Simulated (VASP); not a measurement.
Consider the following.

```yaml
crystal:
  lattice:
    - [-1.76377, 1.77121, 1.72611]
    - [1.76377, -1.77121, 1.72611]
    - [1.76377, 1.77121, -1.72611]
  atoms:
    - { symbol: Li, position: [0.00000, 0.00000, 0.00000] }
```

Level of theory: PBE GGA, VASP's PBE PAW potentials (set 64) (plane waves; VASP). Numerical set-up: 520 eV cut-off, 13×13×13 Γ-centred mesh, first-order Methfessel-Paxton smearing of 0.10 eV, potentials Li_sv.

Problem. Estimate the energy per atom (σ→0), band gap (on the k-mesh) with the smallest direct gap where there is one.

Solution. 
- band gap (on the k-mesh): none (metal, semimetal or under 0.01 eV)
- energy per atom (σ→0): -1.902 eV/atom

Total energies compare only between runs with the same potentials, cut-off and functional.

The compound is Li in the bcc structure. The cell was not relaxed at this level, and the lattice is strained from cubic to body-centred orthorhombic.
